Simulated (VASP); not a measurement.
Consider the following.

```
K2S
1.0
    0.00000     3.70738     3.70738
    3.70738     0.00000     3.70738
    3.70738     3.70738     0.00000
K S
2 1
Direct
  0.25000   0.25000   0.25000
  0.75000   0.75000   0.75000
  0.00000   0.00000   0.00000
```

All values below come from r2SCAN meta-GGA, VASP's PBE PAW potentials (set 64) (plane waves; VASP 6.6.1). Settings: 400 eV cut-off, 7×7×7 Γ-centred mesh, Gaussian smearing of 0.010 eV, potentials K_sv S.

### Question
What does the run give for the energy per atom (σ→0)?

### Answer

```
Property                        Value
---------------------  --------------
energy per atom (σ→0)  -7.937 eV/atom
```

The compound is K2S in the antifluorite structure. It was relaxed first.
